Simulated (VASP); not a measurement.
Method: PBEsol GGA, VASP's PBE PAW potentials (set 64) (plane waves; VASP 6.6.1). For the alloy's cell: Numerical set-up: 400 eV cut-off, 4×4×7 Γ-centred mesh, tetrahedra with Blöchl corrections, potentials Cd Te S.

```csv
end member,E (eV/atom),V (Å³/atom),gap (eV)
CdS (zinc blende),-3.4060,24.72,1.01
CdTe (zinc blende),-2.7442,34.08,0.66
```

An ordered cell with a fraction 0.25 of the second end member relaxes to

```cif
data_Cd8S6Te2
_chemical_formula_sum 'Cd8 Te2 S6'
_space_group_name_H-M_alt 'Amm2'
_space_group_IT_number 38
_space_group_name_Hall 'A 2 -2'
_cell_length_a 4.23901
_cell_length_b 8.48478
_cell_length_c 11.95004
_cell_angle_alpha 90.000
_cell_angle_beta 90.000
_cell_angle_gamma 90.000
loop_
_atom_site_label
_atom_site_type_symbol
_atom_site_symmetry_multiplicity
_atom_site_Wyckoff_symbol
_atom_site_fract_x
_atom_site_fract_y
_atom_site_fract_z
_atom_site_occupancy
Cd1 Cd 2 a 0.00000 0.00000 0.01664 1
Cd2 Cd 4 e 0.50000 0.23324 0.24243 1
Cd3 Cd 2 a 0.00000 0.00000 0.49889 1
Te1 Te 2 b 0.50000 0.50000 0.37278 1
S1 S 4 d 0.00000 0.25341 0.12530 1
S2 S 2 b 0.50000 0.50000 0.87623 1
```
(The calculation used a cell of 8 atoms; values per cell refer to that cell.)

Unless said otherwise, spin-orbit coupling is left out, though it shifts the bands of the heavy elements here.

Q: Estimate the mixing energy, the deviation from a linear volume and the gap.

A: Its energy is -3.2041 eV/atom, so the mixing energy is 36 meV/atom. The volume of 26.86 Å³/atom lies -0.7 % from the linear mean. The gap is 0.19 eV against a linear mean of 0.92 eV, a bowing parameter of 3.9 eV for this ordering.
